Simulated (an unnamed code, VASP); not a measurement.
# W2NO2: VASP beside the unnamed code

One calculation is typed for both programs; each brings its own data sets. How far apart do they land? The cell is taken from a series of runs on this material, whose earlier steps may have relaxed, scaled, displaced or heated it; both programs get it as it stands.

Calculated with the unnamed code; plane waves, with VASP 6.6.1 beside it; LDA.

### 1. Starting point

The cell holds 5 atoms: 1 N, 2 W and 2 O. Its edges and angles: a = 3.137 Å, b = 3.137 Å, c = 32.600 Å, α = 90.0°, β = 90.0°, γ = 120.0°. Vacuum lies along c.

Coordinates:

```xyz
5
Lattice="3.1367 0.0000 0.0000 -1.5683 2.7165 0.0000 0.0000 0.0000 32.6000" Properties=species:S:1:pos:R:3
N     0.0000    0.0000   10.0000
W     0.0000    1.8110   11.0261
W     1.5683    0.9055    8.9739
O     1.5683    0.9055   12.0440
O     0.0000    1.8110    7.9560
```

### 2. VASP: zone-centre phonons, LDA

Second derivatives magnify differences that forces hide, and they need a tight electronic threshold.

Lines of VASP's logs that name or quote its potential files are left out.

INCAR reads:

```
SYSTEM = W2NO2
PREC = Accurate
ENCUT = 600
EDIFF = 1E-08
NELM = 120
ISMEAR = 1
SIGMA = 0.2
LREAL = .FALSE.
ALGO = Normal
GGA = PW92
NBANDS = 20
LASPH = .TRUE.
LORBIT = 11
LWAVE = .FALSE.
LCHARG = .FALSE.
ISIF = 2
IBRION = 8
GGA_COMPAT = .FALSE.
NELMDL = -8
KPAR = 2
```

POSCAR reads:

```
W2NO2
1.0
    3.1366917155      0.0000000000      0.0000000000
   -1.5683458578      2.7164547095      0.0000000000
    0.0000000000      0.0000000000     32.6000000000
N W O
1 2 2
Direct
    0.0000000000      0.0000000000      0.3067484663
    0.3333333333      0.6666666667      0.3382232602
    0.6666666667      0.3333333333      0.2752736724
    0.6666666667      0.3333333333      0.3694467436
    0.3333333333      0.6666666667      0.2440501890
```

KPOINTS reads:

```
Automatic mesh
0
Gamma
18 18 1
0 0 0
```

The projector-augmented-wave data sets are N, W and O (LDA family, release 64).

On the command line:

```bash
mpirun -np 2 vasp_std
```

Numbers of over 12 decimals in the logs are rounded to 6 here.

Log:

```text
[banner, memory and clock lines left out]
running    2 mpi-ranks, on    1 nodes
 distrk:  each k-point on    1 cores,    2 groups
 distr:  one band on    1 cores,    1 groups

 POSCAR found type information on POSCAR N W O
 POSCAR found :  3 types and       5 ions
|                                                                             |
|               ----> ADVICE to this user running VASP <----                  |
|                                                                             |
|     You enforced a specific xc type in the INCAR file but a different       |
|     [... a line on the potential file left out ...]
|     I HOPE YOU KNOW WHAT YOU ARE DOING!                                     |
|                                                                             |

 LDA part: xc-table for (Slater(with rela. corr.)+PW92), standard interpolation
 POSCAR, INCAR and KPOINTS ok, starting setup
 FFT: planning ... GRIDC
 FFT: planning ... GRID_SOFT
 FFT: planning ... GRID
 WAVECAR not read
 entering main loop
       N       E                     dE             d eps       ncg     rms          rms(c)
DAV:   1     0.291788603975E+03    0.29179E+03   -0.11329E+04  1488   0.120E+03
DAV:   2    -0.136042809199E+02   -0.30539E+03   -0.29357E+03  2280   0.264E+02
DAV:   3    -0.604012026341E+02   -0.46797E+02   -0.46081E+02  1752   0.128E+02
DAV:   4    -0.620959941011E+02   -0.16948E+01   -0.16752E+01  2268   0.256E+01
DAV:   5    -0.621205990019E+02   -0.24605E-01   -0.24547E-01  2080   0.283E+00
DAV:   6    -0.621212218970E+02   -0.62290E-03   -0.62241E-03  2188   0.417E-01
DAV:   7    -0.621212427495E+02   -0.20852E-04   -0.20845E-04  2108   0.657E-02
DAV:   8    -0.621212436638E+02   -0.91430E-06   -0.91425E-06  2228   0.127E-02    0.523E+01
DAV:   9    -0.546920414399E+02    0.74292E+01   -0.46052E+01  1880   0.432E+01    0.197E+01
DAV:  10    -0.543568215828E+02    0.33522E+00   -0.58825E+00  1664   0.194E+01    0.128E+01
DAV:  11    -0.541030588322E+02    0.25376E+00   -0.13181E+00  2016   0.970E+00    0.104E+00
DAV:  12    -0.540954751306E+02    0.75837E-02   -0.11898E-01  1880   0.290E+00    0.335E-01
DAV:  13    -0.540954253622E+02    0.49768E-04   -0.20877E-02  1880   0.952E-01    0.179E-01
DAV:  14    -0.540949123721E+02    0.51299E-03   -0.28929E-03  1868   0.404E-01    0.152E-01
[...]
DAV:  24    -0.540953045529E+02   -0.79546E-06   -0.12610E-08  1400   0.465E-04    0.122E-04
DAV:  25    -0.540953051043E+02   -0.55146E-06   -0.10553E-08  1376   0.341E-04    0.658E-05
DAV:  26    -0.540953052853E+02   -0.18097E-06   -0.27708E-09  1208   0.192E-04    0.443E-05
DAV:  27    -0.540953053924E+02   -0.10705E-06   -0.12200E-09  1092   0.186E-04    0.536E-05
DAV:  28    -0.540953054406E+02   -0.48229E-07   -0.58416E-10  1064   0.125E-04    0.372E-05
DAV:  29    -0.540953054549E+02   -0.14322E-07   -0.75467E-11   952   0.701E-05    0.156E-05
DAV:  30    -0.540953054726E+02   -0.17678E-07   -0.36244E-11   968   0.870E-05    0.150E-05
DAV:  31    -0.540953054747E+02   -0.21068E-08    0.10103E-10   904   0.388E-05
   1 F= -.54095305E+02 E0= -.54095142E+02  d E =-.489102E-03
 Linear response reoptimize wavefunctions to high precision
DAV:   1    -0.540953054765E+02   -0.17999E-08    0.10650E-10   920   0.351E-05
DAV:   2    -0.540953054766E+02   -0.83674E-10    0.12663E-10   908   0.151E-05
 Linear response DOF=           6
 Linear response progress:
  Degree of freedom:   1/  6
       N       E                     dE             d eps       ncg     rms          rms(c)
RMM:   1    -0.234560067346E+00   -0.23456E+00    0.21775E-01  8263   0.285E+00
RMM:   2    -0.230502560838E+00    0.40575E-02   -0.13093E-02  5928   0.609E-01    0.355E-01
RMM:   3    -0.231397944295E+00   -0.89538E-03   -0.15983E-03  5906   0.201E-01    0.197E-01
RMM:   4    -0.233029587720E+00   -0.16316E-02   -0.95511E-04  5749   0.164E-01    0.284E-02
RMM:   5    -0.232881413040E+00    0.14817E-03   -0.57747E-05  6173   0.430E-02    0.403E-03
[...]
RMM:   5    -0.262634813567E+00    0.14253E-02   -0.18269E-03  2366   0.205E-01    0.444E-02
RMM:   6    -0.262572009418E+00    0.62804E-04   -0.50202E-05  2493   0.435E-02    0.141E-02
RMM:   7    -0.262483281316E+00    0.88728E-04   -0.91266E-06  2483   0.164E-02    0.217E-03
RMM:   8    -0.262462204669E+00    0.21077E-04   -0.15032E-06  2750   0.473E-03    0.870E-04
RMM:   9    -0.262459579007E+00    0.26257E-05   -0.63308E-08  2681   0.117E-03    0.291E-04
RMM:  10    -0.262457202289E+00    0.23767E-05   -0.60900E-08  2646   0.567E-04    0.167E-04
RMM:  11    -0.262458333753E+00   -0.11315E-05    0.38514E-08  2552   0.480E-04    0.129E-04
RMM:  12    -0.262458280408E+00    0.53345E-07   -0.28687E-09  2651   0.373E-04    0.712E-05
RMM:  13    -0.262458175085E+00    0.10532E-06   -0.19315E-07  2758   0.204E-04    0.210E-05
RMM:  14    -0.262458157673E+00    0.17412E-07   -0.83923E-08  2709   0.180E-04    0.156E-05
RMM:  15    -0.262458206607E+00   -0.48934E-07   -0.94553E-08  2822   0.125E-04    0.437E-06
RMM:  16    -0.262458217144E+00   -0.10537E-07   -0.54958E-08  2720   0.129E-04    0.503E-06
RMM:  17    -0.262458192916E+00    0.24228E-07   -0.50245E-08  2713   0.109E-04    0.147E-06
RMM:  18    -0.262458201670E+00   -0.87534E-08   -0.68452E-08  2585   0.961E-05    0.772E-07
 first order change of Fermi-energy   0.22746E-02
[...]
RMM:  11    -0.111172192796E+00    0.16209E-06    0.39677E-08 12317   0.109E-04    0.960E-06
RMM:  12    -0.111172150068E+00    0.42729E-07    0.65038E-08 13310   0.778E-05    0.319E-06
RMM:  13    -0.111172155001E+00   -0.49335E-08    0.58197E-08 12449   0.703E-05    0.978E-07
 first order change of Fermi-energy  -0.81939E-04
 force on displaced ion       2 direction 1 : -16.271   0.003   0.000
 Linear response progress:
  Degree of freedom:   4/  6
       N       E                     dE             d eps       ncg     rms          rms(c)
RMM:   1    -0.162189530693E+00   -0.16219E+00   -0.85398E-02  3507   0.205E+00
RMM:   2    -0.153197205354E+00    0.89923E-02   -0.62100E-03  2256   0.559E-01    0.250E-01
RMM:   3    -0.152199269588E+00    0.99794E-03   -0.20091E-03  2427   0.204E-01    0.170E-01
RMM:   4    -0.152531403381E+00   -0.33213E-03   -0.14129E-03  2490   0.210E-01    0.166E-01
RMM:   5    -0.152057478034E+00    0.47393E-03   -0.36090E-04  2560   0.104E-01    0.579E-02
RMM:   6    -0.152112740654E+00   -0.55263E-04   -0.27818E-04  2319   0.547E-02    0.354E-02
RMM:   7    -0.152140601686E+00   -0.27861E-04    0.58266E-06  2420   0.251E-02    0.346E-03
RMM:   8    -0.152147591054E+00   -0.69894E-05    0.16418E-06  2677   0.625E-03    0.215E-03
RMM:   9    -0.152148477848E+00   -0.88679E-06   -0.51425E-06  2529   0.416E-03    0.119E-03
RMM:  10    -0.152152668082E+00   -0.41902E-05   -0.27526E-06  2519   0.284E-03    0.662E-04
RMM:  11    -0.152155063527E+00   -0.23954E-05   -0.52630E-06  2644   0.390E-03    0.324E-04
RMM:  12    -0.152155114351E+00   -0.50824E-07    0.45021E-07  2588   0.106E-03    0.218E-04
RMM:  13    -0.152155424963E+00   -0.31061E-06   -0.48586E-07  2653   0.866E-04    0.121E-04
RMM:  14    -0.152155687581E+00   -0.26262E-06   -0.10403E-06  2659   0.588E-04    0.797E-05
[...]
RMM:  20    -0.152155857433E+00   -0.85103E-08   -0.66183E-07  2736   0.951E-05    0.212E-06
RMM:  21    -0.152155857048E+00    0.38464E-09   -0.66254E-07  2603   0.789E-05    0.157E-06
RMM:  22    -0.152155863442E+00   -0.63937E-08   -0.66428E-07  2547   0.691E-05    0.753E-07
RMM:  23    -0.152155865340E+00   -0.18986E-08   -0.68396E-07  2569   0.636E-05    0.567E-07
RMM:  24    -0.152155863073E+00    0.22673E-08   -0.65852E-07  2558   0.620E-05    0.261E-07
RMM:  25    -0.152155857164E+00    0.59090E-08   -0.59968E-07  2266   0.602E-05    0.234E-07
RMM:  26    -0.152155856314E+00    0.85019E-09   -0.59119E-07  2266   0.602E-05    0.103E-07
RMM:  27    -0.152155854137E+00    0.21772E-08   -0.57042E-07  1855   0.598E-05    0.795E-08
 first order change of Fermi-energy   0.43867E+01
 force on displaced ion       2 direction 3 :  -0.000   0.000 -33.420
 Linear response progress:
  Degree of freedom:   5/  6
       N       E                     dE             d eps       ncg     rms          rms(c)
RMM:   1    -0.355810077148E+00   -0.35581E+00    0.30308E-01 13565   0.391E+00
RMM:   2    -0.349185458539E+00    0.66246E-02   -0.12223E-02 10349   0.656E-01    0.257E-01
RMM:   3    -0.350565632892E+00   -0.13802E-02   -0.14123E-03 11175   0.197E-01    0.146E-01
RMM:   4    -0.352106446236E+00   -0.15408E-02   -0.48099E-04  9510   0.135E-01    0.218E-02
RMM:   5    -0.352078128784E+00    0.28317E-04   -0.56104E-05 11879   0.329E-02    0.781E-03
RMM:   6    -0.351974190781E+00    0.10394E-03   -0.46927E-06 10624   0.123E-02    0.455E-03
RMM:   7    -0.351966084782E+00    0.81060E-05   -0.69613E-07 11279   0.431E-03    0.190E-03
RMM:   8    -0.351967888668E+00   -0.18039E-05   -0.12698E-07 11935   0.148E-03    0.761E-04
RMM:   9    -0.351964112917E+00    0.37758E-05   -0.10598E-07 11810   0.851E-04    0.140E-04
RMM:  10    -0.351963864297E+00    0.24862E-06   -0.31424E-07 12621   0.275E-04    0.475E-05
RMM:  11    -0.351964454607E+00   -0.59031E-06    0.25211E-08 12224   0.153E-04    0.991E-06
RMM:  12    -0.351964494929E+00   -0.40322E-07    0.29659E-08 13183   0.104E-04    0.503E-06
RMM:  13    -0.351964494807E+00    0.12131E-09   -0.13430E-08 12710   0.914E-05    0.203E-06
 first order change of Fermi-energy  -0.23179E-04
 force on displaced ion       4 direction 1 : -10.250   0.000   0.001
 Linear response progress:
  Degree of freedom:   6/  6
       N       E                     dE             d eps       ncg     rms          rms(c)
RMM:   1    -0.402845222992E+00   -0.40285E+00    0.24616E-01  2948   0.384E+00
RMM:   2    -0.391653390105E+00    0.11192E-01   -0.11762E-02  2390   0.660E-01    0.433E-01
RMM:   3    -0.392488884750E+00   -0.83549E-03   -0.28310E-03  2489   0.286E-01    0.237E-01
RMM:   4    -0.393383313668E+00   -0.89443E-03   -0.99655E-04  2330   0.154E-01    0.108E-01
RMM:   5    -0.393702857978E+00   -0.31954E-03   -0.40981E-04  2506   0.110E-01    0.871E-02
RMM:   6    -0.393534520229E+00    0.16834E-03   -0.81229E-05  2388   0.431E-02    0.184E-02
RMM:   7    -0.393248453744E+00    0.28607E-03   -0.20158E-05  2368   0.271E-02    0.808E-03
RMM:   8    -0.393195651499E+00    0.52802E-04   -0.38893E-07  2591   0.102E-02    0.192E-03
RMM:   9    -0.393175358049E+00    0.20293E-04    0.12874E-06  2531   0.305E-03    0.141E-03
RMM:  10    -0.393136627764E+00    0.38730E-04   -0.47943E-07  2559   0.557E-03    0.898E-04
RMM:  11    -0.393124291033E+00    0.12337E-04    0.91539E-07  2516   0.196E-03    0.548E-04
RMM:  12    -0.393107150269E+00    0.17141E-04    0.98230E-07  2537   0.231E-03    0.253E-04
RMM:  13    -0.393104271394E+00    0.28789E-05    0.74241E-07  2571   0.101E-03    0.157E-04
RMM:  14    -0.393101595685E+00    0.26757E-05    0.51460E-07  2646   0.891E-04    0.767E-05
[...]
RMM:  20    -0.393100045841E+00   -0.15711E-07    0.86218E-07  2687   0.124E-04    0.156E-06
RMM:  21    -0.393100042357E+00    0.34839E-08    0.84655E-07  2642   0.970E-05    0.983E-07
RMM:  22    -0.393100038838E+00    0.35199E-08    0.85536E-07  2544   0.920E-05    0.507E-07
RMM:  23    -0.393100039537E+00   -0.69893E-09    0.87992E-07  2504   0.923E-05    0.506E-07
RMM:  24    -0.393100040857E+00   -0.13203E-08    0.84211E-07  2558   0.876E-05    0.323E-07
RMM:  25    -0.393100040936E+00   -0.78897E-10    0.89010E-07  2503   0.878E-05    0.197E-07
RMM:  26    -0.393100041615E+00   -0.67914E-09    0.83760E-07  2096   0.867E-05    0.128E-07
RMM:  27    -0.393100041703E+00   -0.88220E-10    0.88450E-07  1844   0.865E-05    0.593E-08
 first order change of Fermi-energy  -0.19945E+01
 force on displaced ion       4 direction 3 :   0.000  -0.000 -16.065
 Linear response finished
```

(Part 1 of 2 ends here.)

[Lines on the potential files, build, host, timing and source positions are cut from VASP's logs without a mark.]

[Logs are printed without paths, hosts, clocks, repeated set-up lines and the standing remarks that a program may print on its own settings, such as how far it seeks lower states.]

[Hosts, paths, dates, database ids (printed as entryN), source tags and the programs' standing remarks are cut or masked in the printed files.]

[VASP runs that did not converge can be left out without a line of their own.]
